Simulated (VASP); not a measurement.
Computed with PBE GGA, VASP's PBE PAW potentials (set 64) (plane waves; VASP).

Input for VASP

**INCAR**
```
ALGO = Normal
EDIFF = 1E-6
EDIFFG = -0.02
ENCUT = 500
GGA = PE
IBRION = 2
ISIF = 3
ISMEAR = 1
LASPH = .True.
LCHARG = .False.
LMAXMIX = 4
LREAL = .False.
LWAVE = .False.
NELM = 100
NSW = 40
PREC = Accurate
PSTRESS = 450
SIGMA = 0.1
SYSTEM = ZrSe2
```

**KPOINTS**
```
Automatic mesh
0
Gamma
11 11 6
0 0 0
```

**POSCAR**
```
ZrSe2
1
    1.6105909404    -2.7896337477     0.0000000000
    1.6105909404     2.7896337477    -0.0000000000
    0.0000000000     0.0000000000     5.4763431214
Zr Se
1 2
Direct
  1.0000000000   0.0000000000   0.0000000000
  0.3333330000   0.6666670000   0.3151686635
  0.6666670000   0.3333330000   0.6848313365
```

POTCAR, in this order: Zr_sv Se (PBE.64 set). Program: vasp_std.

The run wrote:

### OSZICAR
```
       N       E                     dE             d eps       ncg     rms          rms(c)
DAV:   1     0.169260698685E+03    0.16926E+03   -0.12524E+04  2688   0.140E+03
DAV:   2    -0.981952184725E+01   -0.17908E+03   -0.17695E+03  3600   0.328E+02
DAV:   3    -0.172875886043E+02   -0.74681E+01   -0.74260E+01  4368   0.602E+01
DAV:   4    -0.174406450226E+02   -0.15306E+00   -0.15303E+00  3496   0.777E+00
DAV:   5    -0.174431892809E+02   -0.25443E-02   -0.25442E-02  4136   0.793E-01    0.231E+01
DAV:   6    -0.169655806517E+02    0.47761E+00   -0.10574E+00  3584   0.736E+00    0.114E+01
DAV:   7    -0.169014603632E+02    0.64120E-01   -0.58916E-01  3216   0.490E+00    0.157E+00
DAV:   8    -0.169024721375E+02   -0.10118E-02   -0.78251E-02  3504   0.169E+00    0.820E-01
DAV:   9    -0.169012432117E+02    0.12289E-02   -0.90583E-03  3376   0.742E-01    0.194E-01
DAV:  10    -0.169012933643E+02   -0.50153E-04   -0.69479E-04  3592   0.204E-01    0.602E-02
DAV:  11    -0.169013056153E+02   -0.12251E-04   -0.36346E-05  3880   0.574E-02    0.756E-03
DAV:  12    -0.169013059858E+02   -0.37049E-06   -0.28553E-06  2816   0.924E-03
   1 F= -.30798111E+01 E0= -.30800531E+01  d E =-.307981E+01
```

### OUTCAR
```
------------------------ aborting loop because EDIFF is reached ----------------------------------------
  FORCE on cell =-STRESS in cart. coord.  units (eV):
  Direction    XX          YY          ZZ          XY          YZ          ZX
  --------------------------------------------------------------------------------------
  Total       13.8236098     13.8236931     13.8250648      0.0000000      0.0000000      0.0000000
  in kB      450.0688568    450.0715700    450.1162278      0.0000000      0.0000000      0.0000000
  external PRESSURE =       0.0855515 kB  Pullay stress =     450.0000000 kB
  volume of cell :       49.21
      direct lattice vectors                 reciprocal lattice vectors
     1.610590940 -2.789633748  0.000000000     0.310445059 -0.179234998  0.000000000
     1.610590940  2.789633748  0.000000000     0.310445059  0.179234998  0.000000000
     0.000000000  0.000000000  5.476343121     0.000000000  0.000000000  0.182603606
  FREE ENERGIE OF THE ION-ELECTRON SYSTEM (eV)
  ---------------------------------------------------
  free  energy   TOTEN  =       -16.9013059858 eV

  energy  without entropy=      -16.9020319619  energy(sigma->0) =      -16.90154798
  enthalpy is  TOTEN    =        -3.0798110707 eV   P V=       13.8214949151

 reached required accuracy - stopping structural energy minimisation
```
(Selected blocks of OUTCAR.)

Without a dispersion term in the relaxation, distances and binding between the weakly bound layers, chains or molecules are unreliable, and so is what depends on them.

The compound is ZrSe2 in the 1T layered structure. It was relaxed first under an external pressure of 45 GPa.
